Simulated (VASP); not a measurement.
# GdTaO4 (Imm2) in VASP: single point with PBE

Aim: the single point of GdTaO4 with PBE.

Everything below comes from runs of VASP 6.6.1. Logs are shortened: lines on timing, memory, paths and dates and some standing lists are left out, and cuts for length are marked.

## 1. The cell of the first run

The structure is orthorhombic, space group Imm2 (No. 44). Conventional cell: a = 5.329 Å, b = 6.035 Å, c = 5.360 Å, α = 90.00°, β = 90.00°, γ = 90.00°. Gd (site symmetry mm2) has 8 O at 2.32 to 2.53 Å and 4 Ta at 3.10 to 3.31 Å within 3.4 Å. Ta (site symmetry mm2) has 4 O at 1.92 Å within 2.5 Å. Within 2.6 Å of O (site symmetry 1) lie 1 Ta at 1.92 Å and 2 Gd at 2.32 to 2.53 Å and 2 O at 2.52 to 2.60 Å.

The cell was built from a structure type or drawn by symmetry, and may not be a known phase.

## 2. Single point, PBE, collinear spin, ferromagnetic start

The input, INCAR:

```
PREC = Accurate
ENCUT = 600
EDIFF = 1E-6
ISMEAR = 0
SIGMA = 0.1
LREAL = False
LASPH = True
NELM = 200
ALGO = Normal
ISIF = 2
LWAVE = False
LCHARG = False
ISPIN = 2
MAGMOM = 7 0 0 0 0 0
LORBIT = 11
LMAXMIX = 6
GGA = PE
NBANDS = 40
GGA_COMPAT = False
```

The input, KPOINTS:

```
Automatic mesh
0
Gamma
  6 6 6
```

The input, POSCAR:

```
GdTaO4
1.0
   -2.6646999283      3.0175358288      2.6801364503
    2.6646999283     -3.0175358288      2.6801364503
    2.6646999283      3.0175358288     -2.6801364503
Gd Ta O
1 1 4
Direct
    0.4543007740      0.4543007740      0.0000000000
    0.8202545780      0.3202545780      0.5000000000
    0.9139741077      0.4350835151      0.9514923288
    0.4835911862     -0.0375182211      0.0485076712
    0.4835911862      0.4350835151      0.5211094073
    0.9139741077     -0.0375182211      0.4788905927
```

Potentials or basis: VASP PAW PBE potentials, release 64 (Gd, Ta_pv, O).

Launch:

```sh
$ cat potpaw_PBE.64/Gd/POTCAR potpaw_PBE.64/Ta_pv/POTCAR potpaw_PBE.64/O/POTCAR > POTCAR
$ mpirun -np 1 vasp_std > vasp.out
```

OUTCAR:

```text
PREC = Accurate
   ENCUT = 600
   EDIFF = 1E-6
   ISMEAR = 0
   LREAL = False
   LASPH = True
   NELM = 200
   ISIF = 2
   ISPIN = 2
   LORBIT = 11
   GGA = PE

 ion  position               nearest neighbor table
   1  0.454  0.454  0.000-   3 2.32   6 2.32   4 2.32   5 2.32   5 2.53   4 2.53   6 2.53   3 2.53
                             2 3.10   2 3.10   2 3.31   2 3.31
   2  0.820  0.320  0.500-   3 1.92   6 1.92   4 1.92   5 1.92   1 3.10   1 3.10   1 3.31   1 3.31

   3  0.914  0.435  0.951-   2 1.92   1 2.32   1 2.53
   4  0.484  0.962  0.049-   2 1.92   1 2.32   1 2.53
   5  0.484  0.435  0.521-   2 1.92   1 2.32   1 2.53
   6  0.914  0.962  0.479-   2 1.92   1 2.32   1 2.53

  LATTYP: Found a body centered orthorhombic cell.
 ALAT       =     5.3293998566
 B/A-ratio  =     1.0057929682
 C/A-ratio  =     1.1324111194

  Lattice vectors:

 A1 = (  -2.6646999283,  -3.0175358288,   2.6801364503)
 A2 = (   2.6646999283,  -3.0175358288,  -2.6801364503)
 A3 = (   2.6646999283,   3.0175358288,   2.6801364503)

Analysis of symmetry for initial positions (statically):
=====================================================================
 Subroutine PRICEL returns:
 Original cell was already a primitive cell.

 Routine SETGRP: Setting up the symmetry group for a
 body centered orthorhombic supercell.

 Subroutine GETGRP returns: Found  4 space group operations
 (whereof  4 operations were pure point group operations)
 out of a pool of  8 trial point group operations.

The static configuration has the point symmetry C_2v.

Analysis of symmetry for dynamics (positions and initial velocities):
=====================================================================
 Subroutine PRICEL returns:
 Original cell was already a primitive cell.

 Routine SETGRP: Setting up the symmetry group for a
 body centered orthorhombic supercell.

 Subroutine GETGRP returns: Found  4 space group operations
 (whereof  4 operations were pure point group operations)
 out of a pool of  8 trial point group operations.

The dynamic configuration has the point symmetry C_2v.

Analysis of structural, dynamic, and magnetic symmetry:
=====================================================================
 Subroutine PRICEL returns:
 Original cell was already a primitive cell.

 Routine SETGRP: Setting up the symmetry group for a
 body centered orthorhombic supercell.

 Subroutine GETGRP returns: Found  4 space group operations
 (whereof  4 operations were pure point group operations)
 out of a pool of  8 trial point group operations.

The overall configuration has the point symmetry C_2v.

 Subroutine INISYM returns: Found  4 space group operations
 (whereof  4 operations are pure point group operations),
 and found     1 'primitive' translations

----------------------------------------------------------------------------------------

                                     Primitive cell

  volume of cell :      86.2021

  direct lattice vectors                    reciprocal lattice vectors
    -2.664699928  3.017535829  2.680136450     0.000000000  0.165698115  0.186557666
     2.664699928 -3.017535829  2.680136450     0.187638388  0.000000000  0.186557666
     2.664699928  3.017535829 -2.680136450     0.187638388  0.165698115  0.000000000

  length of vectors
     4.836246435  4.836246435  4.836246435     0.249518793  0.264597671  0.250327846

  position of ions in fractional coordinates (direct lattice)
     0.454300774  0.454300774  0.000000000
     0.820254578  0.320254578  0.500000000
     0.913974108  0.435083515  0.951492329
     0.483591186  0.962481779  0.048507671
     0.483591186  0.435083515  0.521109407
     0.913974108  0.962481779  0.478890593

  ion indices of the primitive-cell ions
   primitive index   ion index
                 1           1
                 2           2
                 3           3
                 4           4
                 5           5
                 6           6

----------------------------------------------------------------------------------------

 KPOINTS: Automatic mesh

Automatic generation of k-mesh.
 Grid dimensions read from file:
 generate k-points for:    6    6    6

 Generating k-lattice:

  Cartesian coordinates                     Fractional coordinates (reciprocal lattice)
     0.000000000  0.027616353  0.031092944     0.166666667  0.000000000  0.000000000
     0.031273065  0.000000000  0.031092944     0.000000000  0.166666667  0.000000000
     0.031273065  0.027616353  0.000000000     0.000000000  0.000000000  0.166666667

  Length of vectors
     0.041586466  0.044099612  0.041721308

  Shift w.r.t. Gamma in fractional coordinates (k-lattice)
     0.000000000  0.000000000  0.000000000

 Subroutine IBZKPT returns following result:
 ===========================================

 Found     46 irreducible k-points:

 Following reciprocal coordinates:
            Coordinates               Weight
  0.000000  0.000000  0.000000      1.000000
  0.166667  0.000000 -0.000000      4.000000
  0.333333  0.000000 -0.000000      4.000000
  0.500000  0.000000 -0.000000      2.000000
  0.000000  0.166667 -0.000000      4.000000
  0.166667  0.166667 -0.000000      8.000000
[... 16 lines left out ...]
 -0.166667  0.166667  0.166667      2.000000
  0.166667  0.333333  0.166667      4.000000
 [... further k-points ...]
   k-points           NKPTS =     46   k-points in BZ     NKDIM =     46   number of bands    NBANDS=     40
   number of dos      NEDOS =    301   number of ions     NIONS =      6
   total plane-waves  NPLWV =  64000
   dimension x,y,z NGX =    40 NGY =   40 NGZ =   40
   dimension x,y,z NGXF=    80 NGYF=   80 NGZF=   80
   ions per type =               1   1   4
   NGX,Y,Z   is equivalent  to a cutoff of  13.75, 13.75, 13.75 a.u.
   NGXF,Y,Z  is equivalent  to a cutoff of  27.50, 27.50, 27.50 a.u.
 SYSTEM =  unknown system
   PREC   = accura    normal or accurate (medium, high low for compatibility)
   ISTART =      0    job   : 0-new  1-cont  2-samecut
   ICHARG =      2    charge: 1-file 2-atom 10-const
   ISPIN  =      2    spin polarized calculation?
   LNONCOLLINEAR =      F non collinear calculations
   LSORBIT =      F    spin-orbit coupling
   LASPH  =      T    aspherical Exc in radial PAW
   ENCUT  =  600.0 eV  44.10 Ry    6.64 a.u.   9.66  9.66  9.66*2*pi/ulx,y,z
   NELM   =    200;   NELMIN=  2; NELMDL= -5     # of ELM steps
   EDIFF  = 0.1E-05   stopping-criterion for ELM
   LREAL  =      F    real-space projection
   EDIFFG = 0.1E-04   stopping-criterion for IOM
   NSW    =      0    number of steps for IOM
   IBRION =     -1    ionic relax: 0-MD 1-quasi-New 2-CG
   NFREE  =      0    steps in history (QN), initial steepest desc. (CG)
   ISIF   =      2    stress and relaxation
   ISYM   =      2    0-nonsym 1-usesym 2-fastsym
   POTIM  = 0.5000    time-step for ionic-motion
   TEBEG  =    0.0;   TEEND  =   0.0 temperature during run
   PSTRESS=    0.0 pullay stress
   NELECT =      53.0000    total number of electrons
   NUPDOWN=      -1.0000    fix difference up-down
   EMIN   =  10.00;   EMAX   =-10.00  energy-range for DOS
   EFERMI =   0.00;   METHOD = LEGACY
   ISMEAR =     0;   SIGMA  =   0.10  broadening in eV -4-tet -1-fermi 0-gaus
   EFERMI_NEDOS =   21; number of points for ismear=-14 and -15
   IALGO  =     38    algorithm
   IMIX   =      4    mixing-type and parameters
     AMIX     =   0.40;   BMIX     =  1.00
     AMIX_MAG =   1.60;   BMIX_MAG =  1.00
  volume/ion in A,a.u.               =      14.37        96.95
  Fermi-wavevector in a.u.,A,eV,Ry     =   1.392069  2.630630 26.366150  1.937857
  Thomas-Fermi vector in A             =   2.515848
   LORBIT       =     11    0 simple, 1 ext, 2 COOP (PROOUT), +10 PAW based schemes
   GGA     = PE    functional components
   LHFCALC =     F    Hartree Fock is set to
   AEXX    =    0.0000 exact exchange contribution
   IVDW    =     0    specifies the selected vdW correction
   LEPSILON=     F    determine dielectric tensor
   LRPA    =     F    only Hartree local field effects (RPA)
 spin polarized calculation
 Gauss-broadening in eV      SIGMA  =   0.10
  energy-cutoff  :      600.00
  volume of cell :       86.20
 maximum number of plane-waves:      2889
 NGX is ok and might be reduce to    40
   NGX = 19   NGY = 19   NGZ = 19

 number of electron      53.0000004 magnetization       7.0006951

 Free energy of the ion-electron system (eV)
  ---------------------------------------------------
  ext. energy  EPLUGINS =         0.00000000
  ---------------------------------------------------
  free energy    TOTEN  =       -58.27954156 eV

  energy without entropy =      -58.27954156  energy(sigma->0) =      -58.27954156

 E-fermi :   2.8493     XC(G=0): -10.3766

 val. band max:        2.2753686169   @ k =   0.0000   0.0000   0.0000
 cond. band min:       3.8338903432   @ k =  -0.1667  -0.1667   0.1667
 fundamental gap:      1.5585217263
 Fermi energy:         2.8492914203

 spin component 1

 k-point     1 :       0.0000    0.0000    0.0000
  band No.  band energies     occupation
      1     -41.2886      1.00000
      2     -33.1367      1.00000
      3     -33.0764      1.00000
      4     -32.9748      1.00000
      5     -18.9025      1.00000
      6     -18.8231      1.00000
[... 30 lines left out ...]
     37       8.3206      0.00000
     38       8.3676      0.00000

 k-point     2 :       0.1667    0.0000   -0.0000
  band No.  band energies     occupation
      1     -41.2884      1.00000
      2     -33.1373      1.00000
      3     -33.0763      1.00000
      4     -32.9757      1.00000
      5     -18.9860      1.00000
      6     -18.8616      1.00000
[... 30 lines left out ...]
     37       8.3371      0.00000
     38       8.4705      0.00000
[... 859 lines left out ...]
     37       8.7536      0.00000
     38       9.0808      0.00000

 k-point    24 :       0.1667    0.3333    0.1667
  band No.  band energies     occupation
      1     -41.2876      1.00000
      2     -33.1397      1.00000
      3     -33.0772      1.00000
      4     -32.9777      1.00000
      5     -19.1536      1.00000
      6     -19.0246      1.00000
[... 30 lines left out ...]
     37       8.4773      0.00000
     38       9.3621      0.00000

 [... further k-points ...]

 spin component 2

 k-point     1 :       0.0000    0.0000    0.0000
  band No.  band energies     occupation
      1     -38.1931      1.00000
      2     -33.1310      1.00000
      3     -33.0714      1.00000
      4     -32.9726      1.00000
      5     -16.8487      1.00000
      6     -16.8084      1.00000
[... 30 lines left out ...]
     37       8.6874      0.00000
     38       9.0952      0.00000

 k-point     2 :       0.1667    0.0000   -0.0000
  band No.  band energies     occupation
      1     -38.1929      1.00000
      2     -33.1315      1.00000
      3     -33.0710      1.00000
      4     -32.9735      1.00000
      5     -17.1376      1.00000
      6     -16.9078      1.00000
[... 30 lines left out ...]
     37       8.7155      0.00000
     38       9.2712      0.00000
[... 859 lines left out ...]
     37       9.0740      0.00000
     38       9.9060      0.00000

 k-point    24 :       0.1667    0.3333    0.1667
  band No.  band energies     occupation
      1     -38.1921      1.00000
      2     -33.1340      1.00000
      3     -33.0711      1.00000
      4     -32.9749      1.00000
      5     -17.4745      1.00000
      6     -17.2498      1.00000
[... 30 lines left out ...]
     37       9.0868      0.00000
     38      10.1886      0.00000

 [... further k-points ...]

 [bands above 38 left out]

------------------------ aborting loop because EDIFF is reached ----------------------------------------

  FORCE on cell =-STRESS in cart. coord.  units (eV):
  Direction    XX          YY          ZZ          XY          YZ          ZX
  --------------------------------------------------------------------------------------
  -------------------------------------------------------------------------------------
  Total        0.3832189      0.2829053      0.0815653      0.0000000      0.0000000      0.0000000
  in kB        7.1226209      5.2581636      1.5159962      0.0000000      0.0000000      0.0000000
  external PRESSURE =       4.6322603 kB  Pullay stress =       0.0000000 kB

 VOLUME and BASIS-vectors are now :
 -----------------------------------------------------------------------------
  energy-cutoff  :      600.00
  volume of cell :       86.20
      direct lattice vectors                 reciprocal lattice vectors
    -2.664699928  3.017535829  2.680136450     0.000000000  0.165698115  0.186557666
     2.664699928 -3.017535829  2.680136450     0.187638388  0.000000000  0.186557666
     2.664699928  3.017535829 -2.680136450     0.187638388  0.165698115  0.000000000

 POSITION                                       TOTAL-FORCE (eV/Angst)
 -----------------------------------------------------------------------------------
      0.00000      0.00000      2.43518        -0.000000     -0.000000     -0.025815
      0.00000      3.01754      1.71665         0.000000     -0.000000      0.215124
      1.25934      4.31623      1.06553         0.084974      0.076906     -0.047327
      1.40536     -1.29870      3.74567        -0.084974     -0.076906     -0.047327
      1.25934      1.71884      1.06553         0.084974     -0.076906     -0.047327
      1.40536      1.29870      3.74567        -0.084974      0.076906     -0.047327
 -----------------------------------------------------------------------------------
    total drift:                               -0.000000      0.000000      0.001971

  FREE ENERGIE OF THE ION-ELECTRON SYSTEM (eV)
  ---------------------------------------------------
  free  energy   TOTEN  =       -58.2795415602 eV

  energy  without entropy=      -58.2795415602  energy(sigma->0) =      -58.27954156

 total charge

# of ion       s       p       d       f       tot
--------------------------------------------------
    1        2.023   5.661   0.442   7.046  15.172
    2        0.337   6.251   2.306   0.000   8.894
    3        1.569   3.455   0.000   0.000   5.024
    4        1.569   3.455   0.000   0.000   5.024
    5        1.569   3.455   0.000   0.000   5.024
    6        1.569   3.455   0.000   0.000   5.024
--------------------------------------------------
tot          8.637  25.732   2.747   7.046  44.162

 magnetization (x)

# of ion       s       p       d       f       tot
--------------------------------------------------
    1       -0.008  -0.085   0.036   6.817   6.760
    2        0.000   0.001   0.006   0.000   0.006
    3        0.000   0.005   0.000   0.000   0.005
    4        0.000   0.005   0.000   0.000   0.005
    5        0.000   0.005   0.000   0.000   0.005
    6        0.000   0.005   0.000   0.000   0.005
--------------------------------------------------
tot         -0.008  -0.065   0.042   6.817   6.786
```

It took 15 min on 1 thread of Intel Xeon 6975P-C (Granite Rapids), shared host; peak memory 0.52 GiB.

Results:

- Free energy: -58.2795 eV
- Pressure: 0.5 GPa
- Largest force: 0.215 eV/Å
- Band gap on the k mesh: 1.56 eV (least direct gap 1.59 eV)
- Net moment: 7.00 μB per cell
- Site moments: Gd +6.76; Ta +0.01; O +0.01 μB
- Valence electrons inside the program's atomic spheres: Gd 15.17; Ta 8.89; O 5.02

Forces in eV/Å, atoms in the order of the input:
```
Gd   0.000  0.000 -0.026
Ta   0.000  0.000  0.215
O    0.085  0.077 -0.047
O   -0.085 -0.077 -0.047
O    0.085 -0.077 -0.047
O   -0.085  0.077 -0.047
```

Caveat: spin-orbit coupling is left out, which moves the levels of the heavy elements; a cell with one magnetic atom can't hold antiferromagnetic order, which such compounds often take; semilocal functionals describe open f shells poorly, which spoils levels, moments and volumes.
